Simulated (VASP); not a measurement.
Input of a VASP 6.6.1 run:

Contents of INCAR:

```
PREC = Accurate
ENCUT = 520
EDIFF = 1E-6
ISMEAR = 1
SIGMA = 0.15
LREAL = Auto
LASPH = True
NELM = 100
ALGO = Fast
ISIF = 2
LWAVE = False
LCHARG = True
GGA = PE
LELF = True
LVHAR = True
NBANDS = 66
```

The input KPOINTS:

```
regular mesh
0
Gamma
  2 2 3
```

Contents of POSCAR:

```
Li4Cd2Sn2S7
1.0
    7.9350020000     -0.0087020000     -0.0015940000
   -0.0076230000      6.9604070000     -0.0094040000
   -0.0013000000     -0.0087560000      6.4587690000
Sn Cd S Li
2 2 7 4
Direct
    0.5043262739      0.1312187514      0.8043933569
   -0.0131270478      0.8208655974      0.3426087069
    0.4997895693      0.8507799582      0.2428743619
    0.0221623014      0.1694939533      0.7614256289
    0.4943176068      0.2442866993      0.2346162580
    1.0318293501      0.7996397146      0.6925408770
    1.0168355013      0.1455476490      0.1924819677
    0.2699639562      0.3885670159      0.6542200854
    0.2494423557      0.6743921980      0.2074609876
    0.7495340796      0.2931667338      0.6858543319
    0.7379408382      0.6375735852      0.2283102275
    0.2237695095      0.3509051338      0.2865814833
    0.2814486678      0.7007472006      0.7938047414
    0.7402912615      0.3265142786      0.3258629569
    0.7282746201      0.7306656632      0.8574635584
```

Potentials or basis: VASP PAW PBE potentials, release 64 (Sn_d, Cd, S, Li_sv).

Launch:

```sh
$ cat potpaw_PBE.64/Sn_d/POTCAR potpaw_PBE.64/Cd/POTCAR potpaw_PBE.64/S/POTCAR potpaw_PBE.64/Li_sv/POTCAR > POTCAR
$ mpirun -np 1 vasp_std > vasp.out
```

Q: Estimate the largest force.

A: 2.701 eV/Å.

Q: What does it give for the band gap on the k mesh?

A: 1.24 eV, indirect (least direct gap 1.33 eV).

Forces on the atoms (eV/Å):
```
Sn  -1.283  0.353  0.695
Sn   0.665  0.975 -2.078
Cd   0.076  2.268  0.397
Cd   1.024  0.054  0.660
S   -0.592 -2.020 -1.693
S   -1.110  0.351  1.477
S   -1.029 -0.647 -0.037
S    0.520 -1.288  0.975
S   -1.291 -0.500 -0.718
S   -0.237  1.305 -0.117
S    0.872  0.533 -0.398
Li   0.383 -0.137  0.329
Li   0.353 -0.379  0.487
Li   1.104 -0.484  0.202
Li   0.543 -0.384 -0.180
```

Caveat: the k mesh is coarse (spacing up to 0.45 Å⁻¹), so the values aren't converged; spin-orbit coupling is left out, which moves the levels of the heavy elements.

Run time: the PBE single point behind this (15 atoms in its input) took 18 min (wall time) on one MPI rank of Intel Xeon Platinum 8259CL (Skylake/Cascade Lake). The host was shared with other jobs.
